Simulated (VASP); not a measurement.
Method: PBEsol GGA, VASP's PBE PAW potentials (set 64) (plane waves; VASP).

The input files of a VASP run:

KPOINTS:
```
kpoints
0
Gamma
7 7 7
```

INCAR:
```
# general
SYSTEM  =  BPO4
PREC    =  Accurate
ENCUT   =  520
LREAL   =  .FALSE.
LASPH   =  .TRUE.

# electronic loop
EDIFF   =  1E-6
NELM    =  100
ALGO    =  Normal

# smearing
ISMEAR  =  0
SIGMA   =  0.05

# functional
GGA     =  PS

# ions
IBRION  =  2
NSW     =  60
ISIF    =  3
EDIFFG  =  -0.02

# output
LWAVE   =  .FALSE.
LCHARG  =  .FALSE.
```

### POSCAR
```
BPO4
1
   -2.1927217081     2.1927216294     3.3424759969
    2.1927217081    -2.1927216294     3.3424759969
    2.1927216294     2.1927217081    -3.3424759969
B P O
1 1 4
Direct
  0.7500000000   0.2500000000   0.5000000000
  0.0000000000   0.0000000000   0.0000000000
  0.3859145537   0.2628452446   0.3950223749
  0.8678228697   0.9908921788   0.6049776251
  0.0091078212   0.6140854463   0.8769306909
  0.7371547554   0.1321771303   0.1230693091
```

POTCAR, in this order: B P O (PBE.64 set). Program: vasp_std.

Output of the run:

File OSZICAR:
```
       N       E                     dE             d eps       ncg     rms          rms(c)
DAV:   1     0.192503637262E+03    0.19250E+03   -0.17748E+04  2080   0.149E+03
DAV:   2    -0.423197994073E+02   -0.23482E+03   -0.22734E+03  2888   0.336E+02
DAV:   3    -0.521162811745E+02   -0.97965E+01   -0.97690E+01  2496   0.759E+01
DAV:   4    -0.522219141225E+02   -0.10563E+00   -0.10547E+00  2544   0.857E+00
DAV:   5    -0.522236000362E+02   -0.16859E-02   -0.16856E-02  2392   0.109E+00    0.228E+01
DAV:   6    -0.479206429300E+02    0.43030E+01   -0.16085E+01  2340   0.287E+01    0.111E+01
DAV:   7    -0.478921055604E+02    0.28537E-01   -0.59410E-01  2460   0.548E+00    0.379E+00
DAV:   8    -0.478774546787E+02    0.14651E-01   -0.26684E-02  2400   0.153E+00    0.102E+00
DAV:   9    -0.478787263438E+02   -0.12717E-02   -0.65528E-03  2468   0.741E-01    0.235E-01
DAV:  10    -0.478791127238E+02   -0.38638E-03   -0.42191E-04  2488   0.153E-01    0.108E-01
DAV:  11    -0.478792039523E+02   -0.91228E-04   -0.10371E-04  2492   0.841E-02    0.102E-02
DAV:  12    -0.478792068449E+02   -0.28927E-05   -0.54700E-06  2408   0.179E-02    0.397E-03
DAV:  13    -0.478792089837E+02   -0.21387E-05   -0.19220E-06  2032   0.103E-02    0.411E-03
DAV:  14    -0.478792090980E+02   -0.11432E-06   -0.11669E-07  1308   0.271E-03
   1 F= -.47879209E+02 E0= -.47879209E+02  d E =-.478792E+02
```

OUTCAR:
```
------------------------ aborting loop because EDIFF is reached ----------------------------------------
  FORCE on cell =-STRESS in cart. coord.  units (eV):
  Direction    XX          YY          ZZ          XY          YZ          ZX
  --------------------------------------------------------------------------------------
  Total       -0.0236883     -0.0236883     -0.1030469     -0.0000001      0.0000000      0.0000000
  in kB       -0.5904037     -0.5904037     -2.5683267     -0.0000035      0.0000000      0.0000000
  external PRESSURE =      -1.2497114 kB  Pullay stress =       0.0000000 kB
  volume of cell :       64.28
      direct lattice vectors                 reciprocal lattice vectors
    -2.192721708  2.192721629  3.342475997    -0.000000004  0.228027117  0.149589705
     2.192721708 -2.192721629  3.342475997     0.228027117  0.000000004  0.149589705
     2.192721629  2.192721708 -3.342475997     0.228027113  0.228027121  0.000000000
 POSITION                                       TOTAL-FORCE (eV/Angst)
 -----------------------------------------------------------------------------------
     -0.00000      2.19272      1.67124         0.000000     -0.000000     -0.000000
      0.00000      0.00000      0.00000         0.000000     -0.000000     -0.000000
      0.59632      1.13603      0.84811         0.001691      0.005375      0.011594
      1.59640      1.05669      4.19059        -0.001691     -0.005375      0.011594
      3.24941      0.59632     -0.84811        -0.005375      0.001691     -0.011594
     -1.05669      1.59640      2.49436         0.005375     -0.001691     -0.011594
 -----------------------------------------------------------------------------------
    total drift:                               -0.000000     -0.000000     -0.000000
  FREE ENERGIE OF THE ION-ELECTRON SYSTEM (eV)
  ---------------------------------------------------
  free  energy   TOTEN  =       -47.8792090980 eV

  energy  without entropy=      -47.8792090980  energy(sigma->0) =      -47.87920910

 reached required accuracy - stopping structural energy minimisation
```
(Selected blocks of OUTCAR.)

The compound is BPO4 in the sg82 structure. It was relaxed first. The start is the result of an earlier pass.
